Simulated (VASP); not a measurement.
Level of theory: PBE GGA, VASP's PBE PAW potentials (set 64) (plane waves; VASP 6.6.1).

Input for VASP

### POSCAR
```
HfO2(110) slab
1
    3.5867219486     0.0000000000     0.0000000000
    0.0000000000     5.0723914574    -0.0000000000
   -0.0000000000    -0.0000000000    29.3244236223
Hf O
8 16
Direct
  0.0000000000   0.0000000000   0.2933958182
  0.5000000000   0.5000000000   0.3407245873
  0.0000000000   0.0000000000   0.4096882679
  0.5000000000   0.5000000000   0.4691486532
  0.0000000000   0.0000000000   0.5308513468
  0.5000000000   0.5000000000   0.5903117321
  0.0000000000   0.0000000000   0.6592754127
  0.5000000000   0.5000000000   0.7066041818
  0.5000000000   0.2395782473   0.2847412176
  0.0000000000   0.2511438254   0.3474644835
  0.0000000000   0.7488561746   0.3474644835
  0.5000000000   0.7604217527   0.2847412176
  0.5000000000   0.2498367230   0.4079727322
  0.0000000000   0.2497260529   0.4693804273
  0.0000000000   0.7502739471   0.4693804273
  0.5000000000   0.7501632770   0.4079727322
  0.5000000000   0.2502739471   0.5306195727
  0.0000000000   0.2501632770   0.5920272678
  0.0000000000   0.7498367230   0.5920272678
  0.5000000000   0.7497260529   0.5306195727
  0.5000000000   0.2488561746   0.6525355165
  0.0000000000   0.2604217527   0.7152587824
  0.0000000000   0.7395782473   0.7152587824
  0.5000000000   0.7511438254   0.6525355165
```

### KPOINTS
```
Automatic mesh
0
Gamma
6 4 1
0 0 0
```

**INCAR**
```
SYSTEM  =  HfO2(110) slab
PREC  =  Normal; ENCUT  =  450; LREAL  =  Auto
LASPH  =  .TRUE.
EDIFF  =  1E-5; NELM  =  100; NELMIN  =  4
ALGO  =  Normal; LMAXMIX  =  6
ISMEAR  =  0; SIGMA  =  0.05
GGA  =  PE
IBRION  =  2; NSW  =  120; ISIF  =  2
EDIFFG  =  -0.03
LWAVE  =  .TRUE.; LCHARG  =  .FALSE.
DIPOL  =  0.5 0.5 0.5
LDIPOL  =  .TRUE.; IDIPOL  =  3
```

POTCAR, in this order: Hf_pv O (PBE.64 set). Program: vasp_std.

The resulting files:

**OSZICAR**
```
...
DAV:  23    -0.238973503298E+03   -0.18738E-04   -0.18205E-06  1819   0.271E-03    0.244E-03
DAV:  24    -0.238973511211E+03   -0.79129E-05   -0.75170E-07  1791   0.177E-03
   1 F= -.23897351E+03 E0= -.23897351E+03  d E =-.238974E+03
       N       E                     dE             d eps       ncg     rms          rms(c)
DAV:   1    -0.238956588278E+03    0.16915E-01   -0.33070E+01  2520   0.199E+01    0.653E+00
DAV:   2    -0.239042466463E+03   -0.85878E-01   -0.12674E+00  3108   0.418E+00    0.318E+00
DAV:   3    -0.239036013663E+03    0.64528E-02   -0.77613E-02  3128   0.163E+00    0.150E+00
DAV:   4    -0.239035305012E+03    0.70865E-03   -0.21520E-02  2951   0.659E-01    0.701E-01
DAV:   5    -0.239035083591E+03    0.22142E-03   -0.44600E-03  3382   0.306E-01    0.367E-01
DAV:   6    -0.239034940366E+03    0.14323E-03   -0.11688E-03  3045   0.142E-01    0.120E-01
DAV:   7    -0.239034977640E+03   -0.37274E-04   -0.27630E-04  3229   0.685E-02    0.395E-02
DAV:   8    -0.239034998299E+03   -0.20659E-04   -0.81466E-05  2659   0.356E-02    0.261E-02
DAV:   9    -0.239035029835E+03   -0.31536E-04   -0.18168E-05  1825   0.148E-02    0.861E-03
DAV:  10    -0.239035048802E+03   -0.18967E-04   -0.40138E-06  1791   0.793E-03    0.390E-03
DAV:  11    -0.239035064706E+03   -0.15903E-04   -0.31943E-06  1779   0.629E-03    0.231E-03
DAV:  12    -0.239035078041E+03   -0.13336E-04   -0.13903E-06  1780   0.303E-03    0.154E-03
DAV:  13    -0.239035095001E+03   -0.16959E-04   -0.17631E-06  1797   0.284E-03    0.139E-03
DAV:  14    -0.239035102492E+03   -0.74912E-05   -0.88878E-07  1788   0.169E-03
   2 F= -.23903510E+03 E0= -.23903510E+03  d E =-.615913E-01
       N       E                     dE             d eps       ncg     rms          rms(c)
DAV:   1    -0.239035844195E+03   -0.74919E-03   -0.11793E+00  2522   0.379E+00    0.124E+00
DAV:   2    -0.239038925210E+03   -0.30810E-02   -0.45586E-02  3052   0.791E-01    0.616E-01
DAV:   3    -0.239038694498E+03    0.23071E-03   -0.27081E-03  3120   0.302E-01    0.288E-01
DAV:   4    -0.239038670353E+03    0.24145E-04   -0.72024E-04  3030   0.126E-01    0.135E-01
DAV:   5    -0.239038659060E+03    0.11293E-04   -0.12180E-04  3143   0.618E-02    0.570E-02
DAV:   6    -0.239038657436E+03    0.16241E-05   -0.31741E-05  2372   0.252E-02
   3 F= -.23903866E+03 E0= -.23903866E+03  d E =-.651462E-01
       N       E                     dE             d eps       ncg     rms          rms(c)
DAV:   1    -0.238979907931E+03    0.58751E-01   -0.25911E+01  2520   0.170E+01    0.592E+00
DAV:   2    -0.239080916924E+03   -0.10101E+00   -0.11665E+00  2894   0.348E+00    0.267E+00
DAV:   3    -0.239079721270E+03    0.11957E-02   -0.32755E-02  3088   0.882E-01    0.143E+00
DAV:   4    -0.239079519727E+03    0.20154E-03   -0.65555E-03  2998   0.380E-01    0.419E-01
DAV:   5    -0.239079584251E+03   -0.64524E-04   -0.17898E-03  3256   0.184E-01    0.206E-01
DAV:   6    -0.239079579675E+03    0.45761E-05   -0.40852E-04  3292   0.943E-02    0.909E-02
DAV:   7    -0.239079581315E+03   -0.16399E-05   -0.11130E-04  3007   0.442E-02    0.312E-02
DAV:   8    -0.239079588268E+03   -0.69525E-05   -0.17515E-05  1916   0.256E-02
   4 F= -.23907959E+03 E0= -.23907959E+03  d E =-.409308E-01
       N       E                     dE             d eps       ncg     rms          rms(c)
DAV:   1    -0.239079286034E+03    0.29528E-03   -0.17156E-01  2530   0.138E+00    0.492E-01
DAV:   2    -0.239079926846E+03   -0.64081E-03   -0.74510E-03  2893   0.283E-01    0.218E-01
DAV:   3    -0.239079929571E+03   -0.27249E-05   -0.25982E-04  3120   0.773E-02    0.115E-01
DAV:   4    -0.239079938809E+03   -0.92389E-05   -0.43353E-05  2512   0.290E-02
   5 F= -.23907994E+03 E0= -.23907994E+03  d E =-.412814E-01
       N       E                     dE             d eps       ncg     rms          rms(c)
DAV:   1    -0.239075225189E+03    0.47044E-02   -0.48871E+00  2520   0.789E+00    0.231E+00
DAV:   2    -0.239091826982E+03   -0.16602E-01   -0.18376E-01  2771   0.141E+00    0.110E+00
DAV:   3    -0.239091599074E+03    0.22791E-03   -0.38599E-03  3000   0.262E-01    0.556E-01
DAV:   4    -0.239091604923E+03   -0.58492E-05   -0.80724E-04  3086   0.121E-01    0.165E-01
DAV:   5    -0.239091614989E+03   -0.10066E-04   -0.18506E-04  3168   0.595E-02    0.529E-02
DAV:   6    -0.239091616501E+03   -0.15115E-05   -0.34782E-05  2379   0.253E-02
   6 F= -.23909162E+03 E0= -.23909162E+03  d E =-.116777E-01
       N       E                     dE             d eps       ncg     rms          rms(c)
DAV:   1    -0.239090879198E+03    0.73579E-03   -0.40728E-01  2520   0.228E+00    0.670E-01
DAV:   2    -0.239092257779E+03   -0.13786E-02   -0.15319E-02  2768   0.406E-01    0.319E-01
DAV:   3    -0.239092242824E+03    0.14954E-04   -0.33543E-04  3015   0.765E-02    0.163E-01
DAV:   4    -0.239092247570E+03   -0.47462E-05   -0.63528E-05  2862   0.344E-02
   7 F= -.23909225E+03 E0= -.23909225E+03  d E =-.123088E-01
       N       E                     dE             d eps       ncg     rms          rms(c)
DAV:   1    -0.239092493281E+03   -0.25046E-03   -0.67663E-01  2520   0.294E+00    0.401E-01
DAV:   2    -0.239093586438E+03   -0.10932E-02   -0.15052E-02  2858   0.444E-01    0.304E-01
DAV:   3    -0.239093494349E+03    0.92089E-04   -0.66526E-04  3109   0.106E-01    0.176E-01
DAV:   4    -0.239093418266E+03    0.76084E-04   -0.21580E-04  2656   0.665E-02    0.657E-02
DAV:   5    -0.239093410143E+03    0.81227E-05   -0.11168E-04  3238   0.587E-02    0.223E-02
DAV:   6    -0.239093419314E+03   -0.91709E-05   -0.36167E-05  2268   0.200E-02
   8 F= -.23909342E+03 E0= -.23909342E+03  d E =-.117174E-02
       N       E                     dE             d eps       ncg     rms          rms(c)
DAV:   1    -0.239093425221E+03   -0.15078E-04   -0.25940E-05  2188   0.192E-02    0.134E-02
DAV:   2    -0.239093430535E+03   -0.53140E-05   -0.29908E-06  1769   0.673E-03    0.847E-03
DAV:   3    -0.239093438717E+03   -0.81814E-05   -0.98394E-07  1742   0.315E-03    0.263E-03
DAV:   4    -0.239093444712E+03   -0.59951E-05   -0.53309E-07  1795   0.209E-03
   9 F= -.23909344E+03 E0= -.23909344E+03  d E =-.119714E-02
       N       E                     dE             d eps       ncg     rms          rms(c)
DAV:   1    -0.239093399436E+03    0.39280E-04   -0.20251E-01  2522   0.160E+00    0.320E-01
DAV:   2    -0.239093763673E+03   -0.36424E-03   -0.50473E-03  2834   0.268E-01    0.172E-01
DAV:   3    -0.239093707062E+03    0.56611E-04   -0.28181E-04  3133   0.108E-01    0.931E-02
DAV:   4    -0.239093698491E+03    0.85712E-05   -0.12254E-04  2952   0.552E-02    0.478E-02
DAV:   5    -0.239093695907E+03    0.25834E-05   -0.20632E-05  1983   0.255E-02
  10 F= -.23909370E+03 E0= -.23909370E+03  d E =-.251196E-03
       N       E                     dE             d eps       ncg     rms          rms(c)
DAV:   1    -0.239093699616E+03   -0.11253E-05   -0.59078E-03  2592   0.273E-01    0.548E-02
DAV:   2    -0.239093710847E+03   -0.11231E-04   -0.15320E-04  2871   0.461E-02    0.305E-02
DAV:   3    -0.239093709346E+03    0.15008E-05   -0.78127E-06  1665   0.196E-02    0.153E-02
DAV:   4    -0.239093709762E+03   -0.41604E-06   -0.55490E-06  1707   0.137E-02
  11 F= -.23909371E+03 E0= -.23909371E+03  d E =-.265051E-03
       N       E                     dE             d eps       ncg     rms          rms(c)
DAV:   1    -0.239093650502E+03    0.58844E-04   -0.16144E-01  2520   0.142E+00    0.213E-01
DAV:   2    -0.239094048717E+03   -0.39822E-03   -0.46214E-03  2742   0.228E-01    0.988E-02
DAV:   3    -0.239094031715E+03    0.17002E-04   -0.14662E-04  2931   0.506E-02    0.590E-02
DAV:   4    -0.239094030345E+03    0.13706E-05   -0.48075E-05  2442   0.251E-02
  12 F= -.23909403E+03 E0= -.23909403E+03  d E =-.320582E-03
```

OUTCAR:
```
------------------------ aborting loop because EDIFF is reached ----------------------------------------
  FORCE on cell =-STRESS in cart. coord.  units (eV):
  Direction    XX          YY          ZZ          XY          YZ          ZX
  --------------------------------------------------------------------------------------
  Total      -15.2829086      4.4906069     -1.4537886      0.0000000      0.0000000      0.0000000
  in kB      -45.8961907     13.4857674     -4.3658808      0.0000000      0.0000000      0.0000000
  external PRESSURE =     -12.2587680 kB  Pullay stress =       0.0000000 kB
  volume of cell :      533.51
      direct lattice vectors                 reciprocal lattice vectors
     3.586721949  0.000000000  0.000000000     0.278806112  0.000000000  0.000000000
     0.000000000  5.072391457  0.000000000     0.000000000  0.197145668  0.000000000
     0.000000000  0.000000000 29.324423622     0.000000000  0.000000000  0.034101267
 POSITION                                       TOTAL-FORCE (eV/Angst)
 -----------------------------------------------------------------------------------
      0.00000      0.00000      8.61949         0.000000      0.000000     -0.016997
      1.79336      2.53620      9.96038         0.000000      0.000000     -0.015651
      0.00000      0.00000     12.08033         0.000000      0.000000     -0.023374
      1.79336      2.53620     13.67878         0.000000      0.000000     -0.016404
      0.00000      0.00000     15.64565         0.000000      0.000000      0.016404
      1.79336      2.53620     17.24410         0.000000      0.000000      0.023374
      0.00000      0.00000     19.36405         0.000000      0.000000      0.015651
      1.79336      2.53620     20.70494         0.000000      0.000000      0.016997
      1.79336      1.21671      8.34302         0.000000     -0.005263     -0.003488
      0.00000      1.28464     10.17413         0.000000     -0.014596     -0.018118
      0.00000      3.78775     10.17413         0.000000      0.014596     -0.018118
      1.79336      3.85568      8.34302         0.000000      0.005263     -0.003488
      1.79336      1.26047     11.96500         0.000000      0.003528      0.004852
      0.00000      1.27162     13.77010         0.000000     -0.001426      0.001218
      0.00000      3.80077     13.77010         0.000000      0.001426      0.001218
      1.79336      3.81193     11.96500         0.000000     -0.003528      0.004852
      1.79336      1.26458     15.55432         0.000000      0.001426     -0.001218
      0.00000      1.27573     17.35942         0.000000     -0.003528     -0.004852
      0.00000      3.79666     17.35942         0.000000      0.003528     -0.004852
      1.79336      3.80781     15.55432         0.000000     -0.001426     -0.001218
      1.79336      1.25156     19.15029         0.000000      0.014596      0.018118
      0.00000      1.31948     20.98140         0.000000      0.005263      0.003488
      0.00000      3.75291     20.98140         0.000000     -0.005263      0.003488
      1.79336      3.82083     19.15029         0.000000     -0.014596      0.018118
 -----------------------------------------------------------------------------------
    total drift:                                0.000000      0.000000     -0.000000
  FREE ENERGIE OF THE ION-ELECTRON SYSTEM (eV)
  ---------------------------------------------------
  free  energy   TOTEN  =      -239.0940303446 eV

  energy  without entropy=     -239.0940303446  energy(sigma->0) =     -239.09403034

 reached required accuracy - stopping structural energy minimisation
```
(Selected blocks of OUTCAR.)

File CONTCAR:
```
HfO2(110) slab
   1.00000000000000
     3.5867219486000002    0.0000000000000000    0.0000000000000000
     0.0000000000000000    5.0723914574000002    0.0000000000000000
     0.0000000000000000    0.0000000000000000   29.3244236222999994
  Hf              O
     8    16
Direct
     0.0000000000000000    0.0000000000000000    0.2939354531118181
     0.5000000000000000    0.5000000000000000    0.3396615079381264
     0.0000000000000000    0.0000000000000000    0.4119544552378723
     0.5000000000000000    0.5000000000000000    0.4664636782448935
     0.0000000000000000    0.0000000000000000    0.5335363217551066
     0.5000000000000000    0.5000000000000000    0.5880455447621277
     0.0000000000000000    0.0000000000000000    0.6603384920618734
     0.5000000000000000    0.5000000000000000    0.7060645468881819
     0.5000000000000000    0.2398699100515238    0.2845075308718255
     0.0000000000000000    0.2532609590473361    0.3469507621076918
     0.0000000000000000    0.7467390409526640    0.3469507621076918
     0.5000000000000000    0.7601300899484763    0.2845075308718255
     0.5000000000000000    0.2484953032173154    0.4080217691457638
     0.0000000000000000    0.2506940457768843    0.4695778916377621
     0.0000000000000000    0.7493059542231156    0.4695778916377621
     0.5000000000000000    0.7515046967826845    0.4080217691457638
     0.5000000000000000    0.2493059542231156    0.5304221083622381
     0.0000000000000000    0.2515046967826846    0.5919782308542363
     0.0000000000000000    0.7484953032173155    0.5919782308542363
     0.5000000000000000    0.7506940457768844    0.5304221083622381
     0.5000000000000000    0.2467390409526639    0.6530492378923082
     0.0000000000000000    0.2601300899484762    0.7154924691281747
     0.0000000000000000    0.7398699100515237    0.7154924691281747
     0.5000000000000000    0.7532609590473360    0.6530492378923082
```

At this cut-off the stress carries a Pulay error, which pulls relaxed volumes low.

The cell is a thin slab with vacuum, built from HfO2 (fluorite, the high-temperature cubic form, which is unstable at 0 K; the monoclinic form is the stable one): (110) face.
